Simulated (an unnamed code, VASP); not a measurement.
# Y2BrO2F in two plane-wave programs

One calculation is typed for both programs; each brings its own data sets. How far apart do they land? The cell is invented: As first built, before any earlier steps moved the atoms or strained the cell (in the runner's words): F for half of the Br in the YBrO structure of space group P4/nmm. It may not be a known or stable phase. The two relaxations start from unlike cells of this crystal (the structure described is the unnamed code's start), so only their ends are compared.

Program: the unnamed code. Level of theory: plane waves, with VASP 6.6.1 beside it; LDA. Results are calculated unless marked as measured.

## (1) Set-up

It takes space group P4mm (No. 99, tetragonal). Conventional cell: a = 3.684 Å, b = 3.684 Å, c = 8.291 Å, α = 90.00°, β = 90.00°, γ = 90.00°. Y has 4 O at 2.13 Å and 4 F at 3.05 Å and 8 Y at 3.38 to 3.68 Å and 1 Br at 3.74 Å nearest. Nearest to Y lie 4 O at 2.13 Å and 4 Br at 3.05 Å. Nearest to Br lie 5 Y at 3.05 to 3.74 Å. Nearest to F lie 4 Y at 3.05 Å. Nearest to O lie 4 Y at 2.13 Å. It derives from YBrO. As first built, before any earlier steps moved the atoms or strained the cell (in the runner's words): F for half of the Br in the YBrO structure of space group P4/nmm. Farther neighbours and most contacts between anions are not listed.

As a file:

```xyz
6
Lattice="3.6841 0.0000 0.0000 0.0000 3.6841 0.0000 0.0000 0.0000 8.2905" Properties=species:S:1:pos:R:3 pbc="T T T"
Y     0.0000    1.8421    1.0793
Y     1.8421    0.0000    7.2112
Br    0.0000    1.8421    5.6274
F     1.8421    0.0000    2.6631
O     0.0000    0.0000    0.0000
O     1.8421    1.8421    0.0000
```

## (2) VASP: relaxation of cell and atoms, LDA

The relaxed volume is the usual yardstick between codes: in a stiff, nearly cubic crystal its relative difference is about their pressure difference at one cell divided by the bulk modulus.

Lines of VASP's logs that name or quote its potential files are left out.

Contents of INCAR:

```
SYSTEM = Y2BrO2F
PREC = Accurate
ENCUT = 600
EDIFF = 1E-07
NELM = 120
ISMEAR = 0
SIGMA = 0.03
LREAL = .FALSE.
ALGO = Normal
GGA = CA
NBANDS = 30
LASPH = .TRUE.
LORBIT = 11
LWAVE = .FALSE.
LCHARG = .FALSE.
ISIF = 3
IBRION = 2
NSW = 80
EDIFFG = -0.005
GGA_COMPAT = .FALSE.
NELMIN = 4
EFERMI = MIDGAP
KPAR = 2
```

Contents of POSCAR:

```
Y2BrO2F
1.0
    3.7202904303      0.0000000000      0.0000000000
    0.0000000000      3.7202904303      0.0000000000
    0.0000000000      0.0000000000      6.8137433441
Y Br F O
2 1 1 2
Direct
    0.0000000000      0.5000000000      0.1873398370
    0.5000000000      0.0000000000      0.8551896831
    0.0000000000      0.5000000000      0.6146306179
    0.5000000000      0.0000000000      0.3154040169
    0.0000000000      0.0000000000      0.0137179225
    0.5000000000      0.5000000000      0.0137179225
```

Contents of KPOINTS:

```
Automatic mesh
0
Gamma
6 6 4
0 0 0
```

The projector-augmented-wave data sets are Y_sv, Br, F and O (LDA family, release 64).

Launch:

```console
$ mpirun -np 2 vasp_std
```

Numbers of over 12 decimals in the logs are rounded to 6 here.

Output:

```text
[banner, memory and clock lines left out]
running    2 mpi-ranks, on    1 nodes
 distrk:  each k-point on    1 cores,    2 groups
 distr:  one band on    1 cores,    1 groups

 POSCAR found type information on POSCAR Y BrF O
 POSCAR found :  4 types and       6 ions
 LDA part: xc-table for (Slater(with rela. corr.)+CA(PZ))
 , standard interpolation
 POSCAR, INCAR and KPOINTS ok, starting setup
 FFT: planning ... GRIDC
 FFT: planning ... GRID_SOFT
 FFT: planning ... GRID
 WAVECAR not read
 entering main loop
       N       E                     dE             d eps       ncg     rms          rms(c)
DAV:   1     0.338386571214E+03    0.33839E+03   -0.27000E+04  1800   0.174E+03
DAV:   2    -0.341350052038E+02   -0.37252E+03   -0.36016E+03  2352   0.393E+02
DAV:   3    -0.576752075209E+02   -0.23540E+02   -0.23433E+02  2610   0.894E+01
DAV:   4    -0.587307916782E+02   -0.10556E+01   -0.10542E+01  2704   0.152E+01
DAV:   5    -0.587492012654E+02   -0.18410E-01   -0.18408E-01  2260   0.202E+00    0.540E+01
DAV:   6    -0.501697683271E+02    0.85794E+01   -0.38561E+01  1932   0.386E+01    0.477E+01
DAV:   7    -0.501437680761E+02    0.26000E-01   -0.43678E+00  2296   0.114E+01    0.229E+01
DAV:   8    -0.500272795983E+02    0.11649E+00   -0.79132E-01  2276   0.561E+00    0.313E+00
DAV:   9    -0.500019314275E+02    0.25348E-01   -0.21094E-01  2642   0.299E+00    0.760E-01
DAV:  10    -0.500020328712E+02   -0.10144E-03   -0.24883E-02  2130   0.117E+00    0.408E-01
DAV:  11    -0.500016465976E+02    0.38627E-03   -0.43840E-03  2240   0.519E-01    0.309E-01
DAV:  12    -0.500014892722E+02    0.15733E-03   -0.11326E-03  2548   0.212E-01    0.132E-01
DAV:  13    -0.500014923509E+02   -0.30788E-05   -0.23794E-04  2402   0.112E-01    0.401E-02
DAV:  14    -0.500014752782E+02    0.17073E-04   -0.59997E-05  2320   0.674E-02    0.145E-02
DAV:  15    -0.500014750013E+02    0.27691E-06   -0.30253E-05  2164   0.352E-02    0.103E-02
DAV:  16    -0.500014747191E+02    0.28212E-06   -0.34360E-06  2270   0.133E-02    0.172E-03
DAV:  17    -0.500014747287E+02   -0.95079E-08   -0.23664E-07  1778   0.365E-03
   1 F= -.50001475E+02 E0= -.50001475E+02  d E =-.500015E+02
[...]
2 F= -.50001509E+02 E0= -.50001509E+02  d E =-.343220E-04
[...]
3 F= -.50001534E+02 E0= -.50001534E+02  d E =-.592788E-04
[...]
4 F= -.50001540E+02 E0= -.50001540E+02  d E =-.555825E-05
[...]
5 F= -.50001540E+02 E0= -.50001540E+02  d E =-.595986E-05
[...]
6 F= -.50001546E+02 E0= -.50001546E+02  d E =-.635303E-05
[...]
7 F= -.50001547E+02 E0= -.50001547E+02  d E =-.713077E-05
 curvature:  -1.44 expect dE=-0.918E-05 dE for cont linesearch -0.126E-07
 trial: gam= 0.65187 g(F)=  0.605E-05 g(S)=  0.332E-06 ort = 0.391E-06 (trialstep = 0.115E+01)
 search vector abs. value=  0.143E-04
 bond charge predicted
       N       E                     dE             d eps       ncg     rms          rms(c)
DAV:   1    -0.500015382457E+02    0.89012E-05   -0.57516E-03  1800   0.493E-01    0.231E-02
DAV:   2    -0.500015531240E+02   -0.14878E-04   -0.16502E-04  2136   0.773E-02    0.168E-02
DAV:   3    -0.500015525926E+02    0.53148E-06   -0.20857E-06  2660   0.105E-02    0.101E-02
DAV:   4    -0.500015523185E+02    0.27405E-06   -0.10501E-06  2148   0.941E-03    0.202E-03
DAV:   5    -0.500015523415E+02   -0.22997E-07   -0.35242E-07  1998   0.393E-03
   8 F= -.50001552E+02 E0= -.50001552E+02  d E =-.524339E-05
 trial-energy change:   -0.000005  1 .order   -0.000005   -0.000008   -0.000002
 step:   1.6700(harm=  1.6700)  dis= 0.00114  next Energy=   -50.001553 (dE=-0.555E-05)
 reached required accuracy - stopping structural energy minimisation
```

OUTCAR, selected parts (step 2):

```text
ion  position               nearest neighbor table
   1  0.000  0.500  0.187-   5 2.20   6 2.20   5 2.20   6 2.20   4 2.77   4 2.77   4 2.77   4 2.77
                             3 2.91   2 3.47   2 3.47   2 3.47   2 3.47
   2  0.500  0.000  0.855-   5 2.15   6 2.15   6 2.15   5 2.15   3 3.10   3 3.10   3 3.10   3 3.10
                             1 3.47   1 3.47   1 3.47   1 3.47
   3  0.000  0.500  0.615-   1 2.91   2 3.10   2 3.10   2 3.10   2 3.10
   4  0.500  0.000  0.315-   1 2.77   1 2.77   1 2.77   1 2.77
   5  0.000  0.000  0.014-   2 2.15   2 2.15   1 2.20   1 2.20
   6  0.500  0.500  0.014-   2 2.15   2 2.15   1 2.20   1 2.20

  LATTYP: Found a simple tetragonal cell.
 ALAT       =     3.7202904303
 C/A-ratio  =     1.8315084458

 Subroutine GETGRP returns: Found  8 space group operations
 (whereof  4 operations were pure point group operations)

The static configuration has the point symmetry C_2v.
 The point group associated with its full space group is C_4v.

 Found     30 irreducible k-points:

   k-points           NKPTS =     30   k-points in BZ     NKDIM =     30   number of bands    NBANDS=     30

   dimension x,y,z NGX =    30 NGY =   30 NGZ =   54
   dimension x,y,z NGXF=    60 NGYF=   60 NGZF=  108

   ENCUT  =  600.0 eV  44.10 Ry    6.64 a.u.   7.43  7.43 13.61*2*pi/ulx,y,z

   NELECT =      48.0000    total number of electrons

 k-points in reciprocal lattice and weights: Automatic mesh
   0.00000000  0.00000000  0.00000000       0.007
   0.16666667  0.00000000  0.00000000       0.028
   0.33333333  0.00000000  0.00000000       0.028
   0.50000000  0.00000000  0.00000000       0.014
   0.16666667  0.16666667  0.00000000       0.028
   0.33333333  0.16666667  0.00000000       0.056
   0.50000000  0.16666667  0.00000000       0.028
   0.33333333  0.33333333  0.00000000       0.028
   0.50000000  0.33333333  0.00000000       0.028
[...]
0.50000000  0.33333333  0.50000000       0.028
   0.50000000  0.50000000  0.50000000       0.007

 average (electrostatic) potential at core
       1 -35.8779       2 -35.6350       3 -68.5143       4 -74.6478       5 -71.9126
       6 -71.9126

 E-fermi :   4.1923

 k-point     1 :       0.0000    0.0000    0.0000
  band No.  band energies     occupation
    ...
     20       0.6858      2.00000
     21       0.6858      2.00000
     22       1.1837      2.00000
     23       1.7849      2.00000
     24       1.7849      2.00000
     25       6.5998      0.00000
     26       7.1234      0.00000
     27       7.3943      0.00000
     28       7.5619      0.00000
     29       8.3200      0.00000
    ...

 k-point     2 :       0.1667    0.0000    0.0000
  band No.  band energies     occupation
    ...
     20       0.4480      2.00000
     21       0.5686      2.00000
     22       1.0935      2.00000
     23       1.4555      2.00000
     24       1.5799      2.00000
     25       7.0984      0.00000
     26       7.5450      0.00000
     27       7.8444      0.00000
     28       7.8931      0.00000
     29       8.0549      0.00000
    ...

 k-point     3 :       0.3333    0.0000    0.0000
  band No.  band energies     occupation
    ...
     20       0.2603      2.00000
     21       0.3537      2.00000
     22       0.7648      2.00000
     23       1.1952      2.00000
     24       1.3683      2.00000
     25       7.1748      0.00000
     26       7.5597      0.00000
     27       7.9047      0.00000
     28       8.3396      0.00000
     29       8.4200      0.00000
    ...

  Total       -0.0032453     -0.0032453     -0.0023456      0.0000000      0.0000000      0.0000000
  in kB       -0.0551640     -0.0551640     -0.0398709      0.0000000      0.0000000      0.0000000
  external PRESSURE =      -0.0500663 kB  Pullay stress =       0.0000000 kB

  energy-cutoff  :      600.00
  volume of cell :       94.26
      direct lattice vectors                 reciprocal lattice vectors
     3.722549338  0.000000000  0.000000000     0.268633108  0.000000000  0.000000000
     0.000000000  3.722549338  0.000000000     0.000000000  0.268633108  0.000000000
     0.000000000  0.000000000  6.801854069     0.000000000  0.000000000  0.147018738

 POSITION                                       TOTAL-FORCE (eV/Angst)
 -----------------------------------------------------------------------------------
      0.00000      1.86127      1.27392         0.000000      0.000000      0.001703
      1.86127      0.00000      5.81539         0.000000      0.000000     -0.002657
      0.00000      1.86127      4.18155         0.000000      0.000000     -0.002126
      1.86127      0.00000      2.14794         0.000000      0.000000      0.001829
      0.00000      0.00000      0.09245         0.000000      0.000000      0.000626
      1.86127      1.86127      0.09245         0.000000      0.000000      0.000626
 -----------------------------------------------------------------------------------
    total drift:                                0.000000      0.000000     -0.000393

  FREE ENERGIE OF THE ION-ELECTRON SYSTEM (eV)
  ---------------------------------------------------
  free  energy   TOTEN  =       -50.0015523415 eV

  energy  without entropy=      -50.0015523415  energy(sigma->0) =      -50.00155234

 reached required accuracy - stopping structural energy minimisation

 total charge
# of ion       s       p       d       f       tot
--------------------------------------------------
    1        2.178   6.424   1.043   0.146   9.791
    2        2.202   6.512   1.210   0.179  10.103
    3        1.605   3.306   0.011   0.000   4.922
    4        1.721   4.301   0.000   0.000   6.021
    5        1.551   3.543   0.000   0.000   5.093
    6        1.551   3.543   0.000   0.000   5.093
--------------------------------------------------
tot         10.808  27.628   2.264   0.325  41.024

[... 3 further parts left out ...]
```

(Continued in part 2 of 2.)

[Lines on the potential files, build, host, timing and source positions are cut from VASP's logs without a mark.]

[Logs are printed without paths, hosts, clocks, repeated set-up lines and the standing remarks that a program may print on its own settings, such as how far it seeks lower states.]

[Hosts, paths, dates, database ids (printed as entryN), source tags and the programs' standing remarks are cut or masked in the printed files.]

[VASP runs that did not converge can be left out without a line of their own.]
